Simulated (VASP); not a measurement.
Method: AM05 GGA, VASP's PBE PAW potentials (set 64) (plane waves; VASP 6.6.1).

VASP ran on this input.

### INCAR
```
# general
SYSTEM  = Te
PREC    = Accurate
ENCUT   = 520   # plane-wave cut-off (eV)
LREAL   = .False.   # projection in real space or not
LASPH   = .True.   # aspherical one-centre terms

# electronic loop
EDIFF   = 1E-7
NELM    = 100   # most electronic steps
ALGO    = Normal   # blocked Davidson
LMAXMIX = 4   # l cut-off of mixed one-centre charges

# smearing
ISMEAR  = 0
SIGMA   = 0.05

# functional
GGA     = AM

# ions
IBRION  = 2
NSW     = 30
ISIF    = 4   # ions and shape, fixed volume
EDIFFG  = -0.01

# output
LWAVE   = .False.
LCHARG  = .False.
```

**KPOINTS**
```
Automatic mesh
0
gamma
  6 6 4
0 0 0
```

File POSCAR:
```
Te
1.0
  2.1426379647  -3.7111575395   0.0000000000
  2.1426379647   3.7111575395   0.0000000000
  0.0000000000   0.0000000000   5.8221595471
Te
3
Cart
  0.5924616929   1.0261736769   3.8814416388
  3.1003525436  -0.0000000000   0.0000000000
  0.5924616929  -1.0261736769   1.9407179083
```

POTCAR, in this order: Te (PBE.64 set). Program: vasp_std.

Output of the run:

OSZICAR:
```
       N       E                     dE             d eps       ncg     rms          rms(c)
DAV:   1     0.773843636301E+02    0.77384E+02   -0.67869E+03   624   0.112E+03
DAV:   2    -0.441415696672E+01   -0.81799E+02   -0.78729E+02   823   0.163E+02
DAV:   3    -0.955145383049E+01   -0.51373E+01   -0.50817E+01   764   0.450E+01
DAV:   4    -0.964293647802E+01   -0.91483E-01   -0.91414E-01   735   0.718E+00
DAV:   5    -0.964485774376E+01   -0.19213E-02   -0.19212E-02   777   0.101E+00    0.154E+01
DAV:   6    -0.962664251904E+01    0.18215E-01   -0.15219E-02   694   0.862E-01    0.959E+00
DAV:   7    -0.962155505415E+01    0.50875E-02   -0.30168E-02   654   0.123E+00    0.306E-01
DAV:   8    -0.962108782180E+01    0.46723E-03   -0.50895E-03   639   0.473E-01    0.114E-01
DAV:   9    -0.962112382782E+01   -0.36006E-04   -0.15783E-04   813   0.969E-02    0.681E-02
DAV:  10    -0.962116108635E+01   -0.37259E-04   -0.44992E-05   647   0.480E-02    0.104E-02
DAV:  11    -0.962116190097E+01   -0.81462E-06   -0.10882E-05   669   0.219E-02    0.692E-03
DAV:  12    -0.962116209313E+01   -0.19216E-06   -0.86290E-07   739   0.654E-03    0.290E-03
DAV:  13    -0.962116227886E+01   -0.18573E-06   -0.81218E-07   634   0.619E-03    0.171E-03
DAV:  14    -0.962116226785E+01    0.11006E-07   -0.89624E-09   387   0.664E-04
   1 F= -.96211623E+01 E0= -.96207456E+01  d E =-.962116E+01
       N       E                     dE             d eps       ncg     rms          rms(c)
DAV:   1    -0.963863758316E+01   -0.17475E-01   -0.68378E-01   639   0.473E+00    0.860E-01
DAV:   2    -0.964078054694E+01   -0.21430E-02   -0.30045E-02   709   0.109E+00    0.186E-01
DAV:   3    -0.964044138447E+01    0.33916E-03   -0.54346E-04   709   0.176E-01    0.136E-01
DAV:   4    -0.964032037119E+01    0.12101E-03   -0.35996E-04   664   0.122E-01    0.469E-02
DAV:   5    -0.964032372053E+01   -0.33493E-05   -0.41484E-05   639   0.413E-02    0.190E-02
DAV:   6    -0.964032369840E+01    0.22135E-07   -0.14253E-06   847   0.955E-03    0.112E-02
DAV:   7    -0.964032346289E+01    0.23550E-06   -0.28206E-07   583   0.362E-03    0.324E-03
DAV:   8    -0.964032339014E+01    0.72753E-07   -0.34570E-08   312   0.147E-03
   2 F= -.96403234E+01 E0= -.96397883E+01  d E =-.191611E-01
       N       E                     dE             d eps       ncg     rms          rms(c)
DAV:   1    -0.964591439469E+01   -0.55909E-02   -0.28137E+00   639   0.960E+00    0.165E+00
DAV:   2    -0.965462154444E+01   -0.87071E-02   -0.12331E-01   704   0.221E+00    0.357E-01
DAV:   3    -0.965317824803E+01    0.14433E-02   -0.22559E-03   699   0.360E-01    0.246E-01
DAV:   4    -0.965271129333E+01    0.46695E-03   -0.14147E-03   654   0.241E-01    0.852E-02
DAV:   5    -0.965272928699E+01   -0.17994E-04   -0.16638E-04   659   0.816E-02    0.367E-02
DAV:   6    -0.965273041980E+01   -0.11328E-05   -0.53429E-06   837   0.186E-02    0.224E-02
DAV:   7    -0.965273022279E+01    0.19701E-06   -0.91319E-07   634   0.652E-03    0.707E-03
DAV:   8    -0.965273012315E+01    0.99643E-07   -0.11984E-07   462   0.277E-03
   3 F= -.96527301E+01 E0= -.96523318E+01  d E =-.315679E-01
       N       E                     dE             d eps       ncg     rms          rms(c)
DAV:   1    -0.965295410845E+01   -0.22389E-03   -0.54117E-02   634   0.133E+00    0.228E-01
DAV:   2    -0.965312122610E+01   -0.16712E-03   -0.22936E-03   704   0.303E-01    0.476E-02
DAV:   3    -0.965309518452E+01    0.26042E-04   -0.41422E-05   699   0.486E-02    0.318E-02
DAV:   4    -0.965308789546E+01    0.72891E-05   -0.26042E-05   659   0.325E-02    0.114E-02
DAV:   5    -0.965308861747E+01   -0.72200E-06   -0.26810E-06   674   0.104E-02    0.493E-03
DAV:   6    -0.965308881787E+01   -0.20040E-06   -0.78634E-08   337   0.245E-03    0.255E-03
DAV:   7    -0.965308886417E+01   -0.46304E-07   -0.20519E-08   312   0.123E-03
   4 F= -.96530889E+01 E0= -.96526837E+01  d E =-.319266E-01
       N       E                     dE             d eps       ncg     rms          rms(c)
DAV:   1    -0.965307623377E+01    0.12584E-04   -0.20018E-03   634   0.256E-01    0.442E-02
DAV:   2    -0.965308249305E+01   -0.62593E-05   -0.85188E-05   699   0.585E-02    0.929E-03
DAV:   3    -0.965308166388E+01    0.82917E-06   -0.15517E-06   704   0.941E-03    0.620E-03
DAV:   4    -0.965308165398E+01    0.98992E-08   -0.97150E-07   654   0.629E-03
   5 F= -.96530817E+01 E0= -.96526746E+01  d E =-.319194E-01
       N       E                     dE             d eps       ncg     rms          rms(c)
DAV:   1    -0.965317249479E+01   -0.90831E-04   -0.30357E-03   624   0.316E-01    0.348E-02
DAV:   2    -0.965317121423E+01    0.12806E-05   -0.99382E-05   679   0.636E-02    0.145E-02
DAV:   3    -0.965316743578E+01    0.37784E-05   -0.54906E-06   709   0.162E-02    0.544E-03
DAV:   4    -0.965316725670E+01    0.17908E-06   -0.14873E-06   684   0.765E-03    0.204E-03
DAV:   5    -0.965316729579E+01   -0.39090E-07   -0.69862E-08   317   0.181E-03
   6 F= -.96531673E+01 E0= -.96527543E+01  d E =-.856418E-04
       N       E                     dE             d eps       ncg     rms          rms(c)
DAV:   1    -0.965323312205E+01   -0.65865E-04   -0.79345E-03   624   0.511E-01    0.563E-02
DAV:   2    -0.965323025284E+01    0.28692E-05   -0.25953E-04   679   0.103E-01    0.235E-02
DAV:   3    -0.965322046008E+01    0.97928E-05   -0.14279E-05   709   0.261E-02    0.869E-03
DAV:   4    -0.965321997840E+01    0.48168E-06   -0.37648E-06   684   0.122E-02    0.327E-03
DAV:   5    -0.965322006046E+01   -0.82060E-07   -0.17274E-07   405   0.285E-03
   7 F= -.96532201E+01 E0= -.96527946E+01  d E =-.138406E-03
```

### OUTCAR
```
------------------------ aborting loop because EDIFF is reached ----------------------------------------
  FORCE on cell =-STRESS in cart. coord.  units (eV):
  Direction    XX          YY          ZZ          XY          YZ          ZX
  --------------------------------------------------------------------------------------
  Total        1.1245141      1.1245139      1.1514082      0.0000000      0.0000000      0.0000000
  in kB       19.4582243     19.4582205     19.9235909      0.0000000      0.0000000      0.0000000
  external PRESSURE =      19.6133453 kB  Pullay stress =       0.0000000 kB
  volume of cell :       92.59
      direct lattice vectors                 reciprocal lattice vectors
     2.116834411 -3.666464394 -0.000000000     0.236201754 -0.136371159 -0.000000000
     2.116834411  3.666464394  0.000000000     0.236201754  0.136371159 -0.000000000
     0.000000000  0.000000000  5.964965419    -0.000000000 -0.000000000  0.167645565
 POSITION                                       TOTAL-FORCE (eV/Angst)
 -----------------------------------------------------------------------------------
      2.72409     -2.61467      3.97665         0.004219      0.007308     -0.000000
      3.01916      0.00000      0.00000        -0.008439      0.000000     -0.000000
      2.72409      2.61467      1.98832         0.004219     -0.007308      0.000000
 -----------------------------------------------------------------------------------
    total drift:                               -0.000196     -0.000394      0.000015
  FREE ENERGIE OF THE ION-ELECTRON SYSTEM (eV)
  ---------------------------------------------------
  free  energy   TOTEN  =        -9.6532200605 eV

  energy  without entropy=       -9.6523690407  energy(sigma->0) =       -9.65279455

 reached required accuracy - stopping structural energy minimisation
```
(Selected blocks of OUTCAR.)

### CONTCAR
```
Te
   1.00000000000000
     2.1168344113942914   -3.6664643937088823   -0.0000000000000000
     2.1168344113942914    3.6664643937088823    0.0000000000000000
     0.0000000000000000    0.0000000000000000    5.9649654187815706
  Te
     3
Direct
     0.9999999999923188    0.2868686701925031    0.6666669999999968
     0.7131313298151780    0.7131313298151780    0.0000000000000000
     0.2868686701925031    0.9999999999923188    0.3333330000000032
```

OUTCAR:
```
 val. band max:        7.1062413085   @ k =   0.3333   0.3333   0.5000

 cond. band min:       7.3170450393   @ k =   0.5000  -0.0000   0.5000


 Fermi energy:         7.1075967542

 k-point     1 :       0.0000    0.0000    0.0000
  band No.  band energies     occupation
      1      -7.0692      2.00000
      2      -3.5735      2.00000
      3      -3.5735      2.00000
      4       4.1854      2.00000
      5       4.5549      2.00000
      6       4.5549      2.00000
      7       5.3217      2.00000
      8       5.3217      2.00000
      9       5.9331      2.00000
     10       8.1484      0.00000
     11       8.1484      0.00000
     12       8.9254      0.00000
     13      11.8566      0.00000

 k-point     2 :       0.1667    0.0000    0.0000
  band No.  band energies     occupation
      1      -6.8316      2.00000
      2      -3.5896      2.00000
      3      -3.4793      2.00000
      4       2.6870      2.00000
      5       3.4867      2.00000
      6       3.8904      2.00000
      7       6.0388      2.00000
      8       6.1521      2.00000
      9       6.4829      2.00000
     10       7.8382      0.00000
     11       7.8939      0.00000
     12       8.5100      0.00000
     13      11.0536      0.00000

 k-point     3 :       0.3333   -0.0000    0.0000
  band No.  band energies     occupation
      1      -6.1738      2.00000
      2      -3.9269      2.00000
      3      -3.2535      2.00000
      4       1.7203      2.00000
      5       2.4474      2.00000
      6       3.2142      2.00000
      7       4.3389      2.00000
      8       6.3536      2.00000
      9       6.4001      2.00000
     10       7.6486      0.00000
     11       7.8925      0.00000
     12       9.8237      0.00000
     13      10.0185      0.00000

 k-point     4 :       0.5000   -0.0000    0.0000
  band No.  band energies     occupation
      1      -5.5511      2.00000
      2      -4.4775      2.00000
      3      -3.1197      2.00000
...
```

Unless said otherwise, spin-orbit coupling is left out, though it shifts the bands of the heavy elements here.

The compound is Te in the trig structure. This cell is one point of a volume scan, at 0.94 of the reference volume. Symmetry was kept, so distortions that lower it aren't found. On this mesh the compressed cell is a metal, with partly filled states at the Fermi level, so the difference between the printed "val. band max" and "cond. band min" isn't a band gap.
